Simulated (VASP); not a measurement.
Calculation: vdW-DF-cx, VASP's PBE PAW potentials (set 64) (plane waves; VASP).

A VASP calculation is set up with these files.

**POSCAR**
```
KI
1
    0.0000000000     3.5350000000     3.5350000000
    3.5350000000     0.0000000000     3.5350000000
    3.5350000000     3.5350000000     0.0000000000
K I
1 1
Direct
  0.0000000000   0.0000000000   0.0000000000
  0.5000000000   0.5000000000   0.5000000000
```

KPOINTS:
```
Automatic mesh
0
G
  6 6 6
0 0 0
```

**INCAR**
```
SYSTEM = KI
PREC = Accurate; ENCUT = 520; LREAL = F
LASPH = T
EDIFF = 1E-6; NELM = 100; ALGO = Normal
LMAXMIX = 4
ISMEAR = 0; SIGMA = 0.05
GGA = CX; LUSE_VDW = T; AGGAC = 0.0
IBRION = 2; NSW = 60; ISIF = 3
EDIFFG = -0.01
LWAVE = F; LCHARG = F
```

POTCAR, in this order: K_sv I (PBE.64 set). Program: vasp_std.

The resulting files:

### OUTCAR
```
 ion  position               nearest neighbor table
   1  0.000  0.000  0.000-   2 3.54   2 3.54   2 3.54   2 3.54   2 3.54   2 3.54
   2  0.500  0.500  0.500-   1 3.54   1 3.54   1 3.54   1 3.54   1 3.54   1 3.54
  LATTYP: Found a face centered cubic cell.
 ALAT       =     7.0700000000
 Subroutine PRICEL returns:
 Original cell was already a primitive cell.
 Subroutine GETGRP returns: Found 48 space group operations
The static configuration has the point symmetry O_h .
The dynamic configuration has the point symmetry O_h .
 Subroutine INISYM returns: Found 48 space group operations
 Subroutine IBZKPT returns following result:
 Found     16 irreducible k-points:

 Following reciprocal coordinates:
            Coordinates               Weight
  0.000000  0.000000  0.000000      1.000000
  0.166667  0.000000  0.000000      8.000000
  0.333333  0.000000  0.000000      8.000000
  0.500000  0.000000  0.000000      4.000000
  0.166667  0.166667  0.000000      6.000000
  0.333333  0.166667  0.000000     24.000000
  0.500000  0.166667  0.000000     24.000000
 -0.333333  0.166667  0.000000     24.000000
 -0.166667  0.166667  0.000000     12.000000
  0.333333  0.333333  0.000000      6.000000
  0.500000  0.333333  0.000000     24.000000
 -0.333333  0.333333  0.000000     12.000000
  0.500000  0.500000  0.000000      3.000000
  0.500000  0.333333  0.166667     24.000000
 -0.333333  0.333333  0.166667     24.000000
 -0.333333  0.500000  0.166667     12.000000
   k-points           NKPTS =     16   k-points in BZ     NKDIM =     16   number of bands    NBANDS=     12
   number of dos      NEDOS =    301   number of ions     NIONS =      2
   total plane-waves  NPLWV =  64000
   dimension x,y,z NGX =    40 NGY =   40 NGZ =   40
   dimension x,y,z NGXF=    80 NGYF=   80 NGZF=   80
   ions per type =               1   1
   PREC   = accura    normal or accurate (medium, high low for compatibility)
   ISTART =      0    job   : 0-new  1-cont  2-samecut
...
```

**OSZICAR**
```
       N       E                     dE             d eps       ncg     rms          rms(c)
DAV:   1     0.970073011998E+02    0.97007E+02   -0.66672E+03   384   0.114E+03
DAV:   2     0.425832136261E+01   -0.92749E+02   -0.87843E+02   472   0.250E+02
DAV:   3    -0.119829470455E+01   -0.54566E+01   -0.54377E+01   508   0.565E+01
DAV:   4    -0.151831105957E+01   -0.32002E+00   -0.31970E+00   688   0.111E+01
DAV:   5    -0.151959835639E+01   -0.12873E-02   -0.12873E-02   524   0.668E-01    0.300E+00
DAV:   6    -0.144381427388E+01    0.75784E-01   -0.12222E-01   476   0.237E+00    0.214E+00
DAV:   7    -0.144838951404E+01   -0.45752E-02   -0.13880E-01   472   0.226E+00    0.768E-01
DAV:   8    -0.145591086303E+01   -0.75213E-02   -0.16360E-02   484   0.105E+00    0.139E-01
DAV:   9    -0.145677270121E+01   -0.86184E-03   -0.14057E-03   496   0.247E-01    0.664E-02
DAV:  10    -0.145710822022E+01   -0.33552E-03   -0.36812E-04   440   0.148E-01    0.206E-02
DAV:  11    -0.145714599385E+01   -0.37774E-04   -0.62417E-05   476   0.513E-02    0.152E-02
DAV:  12    -0.145715331427E+01   -0.73204E-05   -0.10516E-05   460   0.233E-02    0.117E-02
DAV:  13    -0.145715420878E+01   -0.89451E-06   -0.10658E-06   444   0.748E-03
   1 F= -.14571542E+01 E0= -.14571542E+01  d E =-.145715E+01
```

**OUTCAR**
```
------------------------ aborting loop because EDIFF is reached ----------------------------------------
  FORCE on cell =-STRESS in cart. coord.  units (eV):
  Direction    XX          YY          ZZ          XY          YZ          ZX
  --------------------------------------------------------------------------------------
  Total       -0.0103773     -0.0103773     -0.0103773      0.0000000      0.0000000      0.0000000
  in kB       -0.1881906     -0.1881906     -0.1881906      0.0000000      0.0000000      0.0000000
  external PRESSURE =      -0.1881906 kB  Pullay stress =       0.0000000 kB
  volume of cell :       88.35
      direct lattice vectors                 reciprocal lattice vectors
     0.000000000  3.535000000  3.535000000    -0.141442716  0.141442716  0.141442716
     3.535000000  0.000000000  3.535000000     0.141442716 -0.141442716  0.141442716
     3.535000000  3.535000000  0.000000000     0.141442716  0.141442716 -0.141442716
  FREE ENERGIE OF THE ION-ELECTRON SYSTEM (eV)
  ---------------------------------------------------
  free  energy   TOTEN  =        -1.4571542088 eV

  energy  without entropy=       -1.4571542088  energy(sigma->0) =       -1.45715421

 reached required accuracy - stopping structural energy minimisation
```
(Selected blocks of OUTCAR.)

**OUTCAR**
```
 val. band max:       -0.4649387783   @ k =   0.0000   0.0000   0.0000

 cond. band min:       3.5511203214   @ k =   0.0000   0.0000   0.0000


 Fermi energy:        -0.1740389856

 k-point     1 :       0.0000    0.0000    0.0000
  band No.  band energies     occupation
      1     -28.8496      2.00000
      2     -12.4039      2.00000
      3     -12.4039      2.00000
      4     -12.4039      2.00000
      5     -10.9804      2.00000
      6      -0.4649      2.00000
      7      -0.4649      2.00000
      8      -0.4649      2.00000
      9       3.5511      0.00000
     10       6.0662      0.00000
     11       6.0662      0.00000
     12       6.0662      0.00000

 k-point     2 :       0.1667    0.0000    0.0000
  band No.  band energies     occupation
      1     -28.8491      2.00000
      2     -12.4455      2.00000
      3     -12.4045      2.00000
      4     -12.4045      2.00000
      5     -10.9075      2.00000
      6      -0.8778      2.00000
      7      -0.5546      2.00000
      8      -0.5546      2.00000
      9       4.1687      0.00000
     10       5.9877      0.00000
     11       6.3577      0.00000
     12       6.3577      0.00000

 k-point     3 :       0.3333    0.0000    0.0000
  band No.  band energies     occupation
      1     -28.8481      2.00000
      2     -12.5194      2.00000
      3     -12.4056      2.00000
      4     -12.4056      2.00000
      5     -10.7691      2.00000
      6      -1.5100      2.00000
      7      -0.7209      2.00000
      8      -0.7209      2.00000
      9       4.9114      0.00000
     10       6.6097      0.00000
     11       7.0623      0.00000
     12       7.0623      0.00000

 k-point     4 :       0.5000    0.0000    0.0000
  band No.  band energies     occupation
      1     -28.8476      2.00000
      2     -12.5527      2.00000
      3     -12.4062      2.00000
      4     -12.4062      2.00000
      5     -10.7025      2.00000
      6      -1.7726      2.00000
...
```

Unless said otherwise, spin-orbit coupling is left out, though it shifts the bands of the heavy elements here.

The compound is KI in the rock salt structure. The relaxation met its force criterion at the first step, so the cell stayed as it was set.
